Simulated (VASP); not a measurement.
Input:

```
CoPtO2
1.0
    1.41227     0.81537     5.93939
   -1.41227     0.81537     5.93939
    0.00000    -1.63075     5.93939
Co Pt O
1 1 2
Direct
  0.47931   0.51600   0.50214
  0.00949   0.99529   0.99130
  0.89871   0.87813   0.88710
  0.11249   0.11059   0.11946
```

All values below come from PBE GGA, VASP's PBE PAW potentials (set 64) (plane waves; VASP). Numerical set-up: 400 eV cut-off, 7×7×7 Γ-centred mesh, Fermi-Dirac smearing of 0.050 eV, potentials Co Pt O.

At this cut-off the stress carries a Pulay error, which pulls relaxed volumes low.

Question: Predict the energy per atom (σ→0), pressure, largest force.

Answer: 
```
Quantity                         Value
---------------------  ---------------
energy per atom (σ→0)   -6.568 eV/atom
pressure                      3.70 GPa
largest force          0.04003 Ha/bohr
```

Only differences to runs with the same potentials and settings are physical.

The structure comes from a computed database's CoPtO2 entry; how it stands against other phases isn't given here. The cell was not relaxed at this level, atoms are displaced from their ideal sites. The run is not spin-polarised, so no magnetic state was tried. The electron count is odd and the run is not spin-polarised, which forces a metal.
